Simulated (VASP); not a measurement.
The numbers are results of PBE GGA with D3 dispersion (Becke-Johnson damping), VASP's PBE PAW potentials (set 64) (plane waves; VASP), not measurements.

A VASP calculation is set up with these files.

### INCAR
```
ALGO = Normal
EDIFF = 1E-6
EDIFFG = -0.01
ENCUT = 520
GGA = PE
IBRION = 2
ISIF = 3
ISMEAR = 1
IVDW = 12
LASPH = .True.
LCHARG = .False.
LMAXMIX = 4
LREAL = .False.
LWAVE = .False.
NELM = 100
NSW = 60
PREC = Accurate
SIGMA = 0.1
SYSTEM = Sn
```

**KPOINTS**
```
Automatic mesh
0
Gamma
9 9 9
0 0 0
```

File POSCAR:
```
Sn
1
    0.0000000000     3.2876427252     3.2876427252
    3.2876427252     0.0000000000     3.2876427252
    3.2876427252     3.2876427252     0.0000000000
Sn
2
Direct
  0.0000000000   0.0000000000   0.0000000000
  0.2500000000   0.2500000000   0.2500000000
```

POTCAR, in this order: Sn_d (PBE.64 set). Program: vasp_std.

Output of the run:

File OUTCAR:
```
 ion  position               nearest neighbor table
   1  0.000  0.000  0.000-   2 2.85   2 2.85   2 2.85   2 2.85
   2  0.250  0.250  0.250-   1 2.85   1 2.85   1 2.85   1 2.85
  LATTYP: Found a face centered cubic cell.
 ALAT       =     6.5752854504
 Subroutine PRICEL returns:
 Original cell was already a primitive cell.
 Subroutine GETGRP returns: Found 48 space group operations
The static configuration has the point symmetry T_d .
 The point group associated with its full space group is O_h .
The dynamic configuration has the point symmetry T_d .
 Subroutine INISYM returns: Found 48 space group operations
 Subroutine IBZKPT returns following result:
 Found     35 irreducible k-points:

 Following reciprocal coordinates:
            Coordinates               Weight
  0.000000  0.000000  0.000000      1.000000
  0.111111  0.000000  0.000000      8.000000
  0.222222  0.000000  0.000000      8.000000
  0.333333  0.000000  0.000000      8.000000
  0.444444  0.000000  0.000000      8.000000
  0.111111  0.111111  0.000000      6.000000
  0.222222  0.111111  0.000000     24.000000
  0.333333  0.111111  0.000000     24.000000
  0.444444  0.111111  0.000000     24.000000
 -0.444444  0.111111  0.000000     24.000000
 -0.333333  0.111111  0.000000     24.000000
 -0.222222  0.111111  0.000000     24.000000
 -0.111111  0.111111  0.000000     12.000000
  0.222222  0.222222  0.000000      6.000000
  0.333333  0.222222  0.000000     24.000000
  0.444444  0.222222  0.000000     24.000000
 -0.444444  0.222222  0.000000     24.000000
 -0.333333  0.222222  0.000000     24.000000
 -0.222222  0.222222  0.000000     12.000000
  0.333333  0.333333  0.000000      6.000000
  0.444444  0.333333  0.000000     24.000000
 -0.444444  0.333333  0.000000     24.000000
 -0.333333  0.333333  0.000000     12.000000
  0.444444  0.444444  0.000000      6.000000
 -0.444444  0.444444  0.000000     12.000000
  0.333333  0.222222  0.111111     24.000000
  0.444444  0.222222  0.111111     48.000000
 -0.444444  0.222222  0.111111     48.000000
  0.444444  0.333333  0.111111     24.000000
 -0.444444  0.333333  0.111111     48.000000
 -0.333333  0.333333  0.111111     48.000000
 -0.222222  0.333333  0.111111     24.000000
 -0.444444  0.444444  0.111111     24.000000
 -0.333333  0.444444  0.111111     24.000000
 -0.333333  0.444444  0.222222     24.000000
   k-points           NKPTS =     35   k-points in BZ     NKDIM =     35   number of bands    NBANDS=     18
   number of dos      NEDOS =    301   number of ions     NIONS =      2
   total plane-waves  NPLWV =  46656
   dimension x,y,z NGX =    36 NGY =   36 NGZ =   36
   dimension x,y,z NGXF=    72 NGYF=   72 NGZF=   72
   ions per type =               2
   PREC   = accura    normal or accurate (medium, high low for compatibility)
   ISTART =      0    job   : 0-new  1-cont  2-samecut
   ICHARG =      2    charge: 1-file 2-atom 10-const
   ISPIN  =      1    spin polarized calculation?
   LNONCOLLINEAR =      F non collinear calculations
   LSORBIT =      F    spin-orbit coupling
   INIWAV =      1    electr: 0-lowe 1-rand  2-diag
   ENCUT  =  520.0 eV  38.22 Ry    6.18 a.u.   8.64  8.64  8.64*2*pi/ulx,y,z
   NELM   =    100;   NELMIN=  2; NELMDL= -5     # of ELM steps
   EDIFF  = 0.1E-05   stopping-criterion for ELM
   LREAL  =      F    real-space projection
   NLSPLINE    = F    spline interpolate recip. space projectors
   LMAXMIX     =    4 max onsite mixed and CHGCAR
   VOSKOWN=      0    Vosko Wilk Nusair interpolation
   EDIFFG = -.1E-01   stopping-criterion for IOM
   NSW    =     60    number of steps for IOM
   NBLOCK =      1;   KBLOCK =     60    inner block; outer block
...
```

OSZICAR:
```
       N       E                     dE             d eps       ncg     rms          rms(c)
DAV:   1     0.203815936473E+03    0.20382E+03   -0.15125E+04  1260   0.220E+03
DAV:   2     0.114842510377E+02   -0.19233E+03   -0.19032E+03  1260   0.439E+02
DAV:   3    -0.709062287519E+01   -0.18575E+02   -0.18469E+02  1410   0.144E+02
DAV:   4    -0.770497247041E+01   -0.61435E+00   -0.61325E+00  1408   0.285E+01
DAV:   5    -0.772869806689E+01   -0.23726E-01   -0.23725E-01  1702   0.522E+00    0.307E+00
DAV:   6    -0.769237573839E+01    0.36322E-01   -0.29295E-02  1482   0.240E+00    0.180E+00
DAV:   7    -0.767481877190E+01    0.17557E-01   -0.47899E-02  1390   0.250E+00    0.168E-01
DAV:   8    -0.767651806094E+01   -0.16993E-02   -0.51231E-03  1352   0.922E-01    0.590E-02
DAV:   9    -0.767695950055E+01   -0.44144E-03   -0.63555E-04  1554   0.166E-01    0.171E-02
DAV:  10    -0.767697294261E+01   -0.13442E-04   -0.37180E-05  1432   0.595E-02    0.589E-03
DAV:  11    -0.767697758413E+01   -0.46415E-05   -0.84488E-06  1050   0.184E-02    0.154E-03
DAV:  12    -0.767697771359E+01   -0.12946E-06   -0.24067E-07   858   0.671E-03
   1 F= -.82655489E+01 E0= -.82655077E+01  d E =-.826555E+01
       N       E                     dE             d eps       ncg     rms          rms(c)
DAV:   1    -0.767821168020E+01   -0.12341E-02   -0.72743E-02  1390   0.467E+00    0.305E-01
DAV:   2    -0.767555299116E+01    0.26587E-02   -0.47239E-03  1590   0.120E+00    0.137E-01
DAV:   3    -0.767494389630E+01    0.60909E-03   -0.18895E-03  1634   0.723E-01    0.199E-02
DAV:   4    -0.767492401382E+01    0.19882E-04   -0.78209E-05  1396   0.116E-01    0.507E-03
DAV:   5    -0.767492392298E+01    0.90838E-07   -0.34168E-06  1162   0.226E-02
   2 F= -.82656128E+01 E0= -.82655888E+01  d E =-.639237E-04
       N       E                     dE             d eps       ncg     rms          rms(c)
DAV:   1    -0.767560029231E+01   -0.67628E-03   -0.39130E-03  1392   0.109E+00    0.704E-02
DAV:   2    -0.767546166913E+01    0.13862E-03   -0.25408E-04  1600   0.279E-01    0.316E-02
DAV:   3    -0.767542782769E+01    0.33841E-04   -0.10202E-04  1630   0.168E-01    0.455E-03
DAV:   4    -0.767542363570E+01    0.41920E-05   -0.38958E-06  1014   0.265E-02    0.131E-03
DAV:   5    -0.767542307697E+01    0.55873E-06   -0.41178E-07   630   0.939E-03
   3 F= -.82656154E+01 E0= -.82655872E+01  d E =-.664500E-04
```

**OUTCAR**
```
------------------------ aborting loop because EDIFF is reached ----------------------------------------
 Edisp (eV)   -0.59019
  FORCE on cell =-STRESS in cart. coord.  units (eV):
  Direction    XX          YY          ZZ          XY          YZ          ZX
  --------------------------------------------------------------------------------------
  Total      -0.01338    -0.01338    -0.01338     0.00000     0.00000    -0.00000
  in kB      -0.30234    -0.30234    -0.30234     0.00000     0.00000    -0.00000
  external pressure =       -0.30 kB  Pullay stress =        0.00 kB
  volume of cell :       70.89
      direct lattice vectors                 reciprocal lattice vectors
     0.000000000  3.284888535  3.284888535    -0.152212166  0.152212166  0.152212166
     3.284888535 -0.000000000  3.284888535     0.152212166 -0.152212166  0.152212166
     3.284888535  3.284888535  0.000000000     0.152212166  0.152212166 -0.152212166
 POSITION                                       TOTAL-FORCE (eV/Angst)
 -----------------------------------------------------------------------------------
      0.00000      0.00000      0.00000         0.000000      0.000000     -0.000000
      1.64244      1.64244      1.64244        -0.000000     -0.000000      0.000000
 -----------------------------------------------------------------------------------
    total drift:                                0.000000      0.000000      0.000000
  FREE ENERGIE OF THE ION-ELECTRON SYSTEM (eV)
  ---------------------------------------------------
  free  energy   TOTEN  =        -8.2656153669 eV

  energy  without entropy=       -8.2655309825  energy(sigma->0) =       -8.26558724

 reached required accuracy - stopping structural energy minimisation
```
(Selected blocks of OUTCAR.)

File CONTCAR:
```
Sn
   1.00000000000000
     0.0000000000000000    3.2848885349670827    3.2848885349670827
     3.2848885349670827   -0.0000000000000000    3.2848885349670827
     3.2848885349670827    3.2848885349670827    0.0000000000000000
  Sn
     2
Direct
     0.0000000000000000    0.0000000000000000    0.0000000000000000
     0.2500000000000000    0.2500000000000000    0.2500000000000000
```

**OUTCAR**
```
 val. band max:        5.1256046867   @ k =   0.1111   0.0000   0.0000

 cond. band min:       5.2026178739   @ k =   0.4444   0.0000   0.0000


 Fermi energy:         5.1884700801

 k-point     1 :       0.0000    0.0000    0.0000
  band No.  band energies     occupation
      1     -16.3552      2.00000
      2     -16.3552      2.00000
      3     -16.3552      2.00000
      4     -16.3006      2.00000
      5     -16.3006      2.00000
      6     -16.0205      2.00000
      7     -16.0205      2.00000
      8     -16.0205      2.00000
      9     -16.0152      2.00000
     10     -16.0152      2.00000
     11      -5.1032      2.00000
     12       4.3690      2.00000
     13       5.3460     -0.04845
     14       5.3460     -0.04845
     15       5.3460     -0.04845
     16       7.4148      0.00000
     17       7.4148      0.00000
     18       7.4148      0.00000

 k-point     2 :       0.1111    0.0000    0.0000
  band No.  band energies     occupation
      1     -16.3632      2.00000
      2     -16.3632      2.00000
      3     -16.3524      2.00000
      4     -16.2894      2.00000
      5     -16.2894      2.00000
      6     -16.0392      2.00000
      7     -16.0392      2.00000
      8     -16.0239      2.00000
      9     -15.9984      2.00000
     10     -15.9984      2.00000
     11      -4.9882      2.00000
     12       3.2172      2.00000
     13       5.1256      1.86492
     14       5.1256      1.86492
     15       5.7516     -0.00000
     16       7.7008      0.00000
     17       7.7008      0.00000
     18       7.9083      0.00000

 k-point     3 :       0.2222    0.0000    0.0000
  band No.  band energies     occupation
      1     -16.3757      2.00000
      2     -16.3757      2.00000
      3     -16.3453      2.00000
      4     -16.2695      2.00000
      5     -16.2695      2.00000
      6     -16.0582      2.00000
      7     -16.0582      2.00000
      8     -16.0327      2.00000
      9     -15.9840      2.00000
...
```

Unless said otherwise, spin-orbit coupling is left out, though it shifts the bands of the heavy elements here.

The compound is Sn in the diamond structure, grey tin, stable below 13 °C. This run relaxes it. Symmetry was kept, so distortions that lower it aren't found. The start is the result of an earlier pass.
